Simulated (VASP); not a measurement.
Input:

```yaml
crystal:
  lattice:
    - [1.33565, -2.31342, 0.00000]
    - [1.33565, 2.31342, 0.00000]
    - [0.00000, 0.00000, 4.85334]
  atoms:
    - { symbol: Zn, position: [0.33333, 0.66667, 0.25000] }
    - { symbol: Zn, position: [0.66667, 0.33333, 0.75000] }
```

All values below come from PBE GGA, VASP's PBE PAW potentials (set 64) (plane waves; VASP). Numerical set-up: 480 eV cut-off, 24×24×10 Γ-centred mesh, first-order Methfessel-Paxton smearing of 0.10 eV, potentials Zn.

Each row applies one change to this cell, which was relaxed at other settings and is not at equilibrium at these: it keeps the stress of the first row, a compression of about 2 GPa along c; at a fixed cut-off the stress holds a Pulay part, so it need not integrate to ΔE exactly. Stress is in GPa, positive when the cell is compressed.

```json
[
 {"change": "none", "ΔE (meV/atom)": "0.0", "σxx": "-0.08", "σyy": "-0.08", "σzz": "1.97", "largest shear component, with its sign (GPa)": "0.00", "largest force (eV/Å)": "0.000"},
 {"change": "isotropic strain of +0.5 %", "ΔE (meV/atom)": "-0.1", "σxx": "-1.27", "σyy": "-1.27", "σzz": "1.03", "largest shear component, with its sign (GPa)": "0.00", "largest force (eV/Å)": "0.000"},
 {"change": "isotropic strain of -0.5 %", "ΔE (meV/atom)": "1.7", "σxx": "1.24", "σyy": "1.24", "σzz": "2.96", "largest shear component, with its sign (GPa)": "0.00", "largest force (eV/Å)": "0.000"},
 {"change": "isotropic strain of +1.0 %", "ΔE (meV/atom)": "1.2", "σxx": "-2.33", "σyy": "-2.33", "σzz": "0.17", "largest shear component, with its sign (GPa)": "0.00", "largest force (eV/Å)": "0.000"},
 {"change": "isotropic strain of -1.0 %", "ΔE (meV/atom)": "5.2", "σxx": "2.70", "σyy": "2.70", "σzz": "4.01", "largest shear component, with its sign (GPa)": "0.00", "largest force (eV/Å)": "0.000"},
 {"change": "isotropic strain of +1.5 %", "ΔE (meV/atom)": "4.0", "σxx": "-3.30", "σyy": "-3.30", "σzz": "-0.64", "largest shear component, with its sign (GPa)": "0.00", "largest force (eV/Å)": "0.000"},
 {"change": "isotropic strain of -1.5 %", "ΔE (meV/atom)": "10.6", "σxx": "4.31", "σyy": "4.31", "σzz": "5.13", "largest shear component, with its sign (GPa)": "0.00", "largest force (eV/Å)": "0.000"},
 {"change": "isotropic strain of +2.0 %", "ΔE (meV/atom)": "8.0", "σxx": "-4.19", "σyy": "-4.19", "σzz": "-1.38", "largest shear component, with its sign (GPa)": "0.00", "largest force (eV/Å)": "0.000"},
 {"change": "isotropic strain of -2.0 %", "ΔE (meV/atom)": "17.9", "σxx": "6.05", "σyy": "6.05", "σzz": "6.32", "largest shear component, with its sign (GPa)": "0.00", "largest force (eV/Å)": "0.000"},
 {"change": "isotropic strain of +2.5 %", "ΔE (meV/atom)": "13.3", "σxx": "-5.00", "σyy": "-5.00", "σzz": "-2.05", "largest shear component, with its sign (GPa)": "0.00", "largest force (eV/Å)": "0.000"},
 {"change": "isotropic strain of -2.5 %", "ΔE (meV/atom)": "27.4", "σxx": "7.94", "σyy": "7.94", "σzz": "7.61", "largest shear component, with its sign (GPa)": "0.00", "largest force (eV/Å)": "0.000"},
 {"change": "isotropic strain of +3.0 %", "ΔE (meV/atom)": "19.7", "σxx": "-5.75", "σyy": "-5.75", "σzz": "-2.68", "largest shear component, with its sign (GPa)": "0.00", "largest force (eV/Å)": "0.000"},
 {"change": "isotropic strain of -3.0 %", "ΔE (meV/atom)": "39.1", "σxx": "9.97", "σyy": "9.97", "σzz": "9.00", "largest shear component, with its sign (GPa)": "0.00", "largest force (eV/Å)": "0.000"}
]
```

Failed runs are left out, and for metals the shear rows, which the mesh's noise covers.

The compound is Zn in the hcp structure.
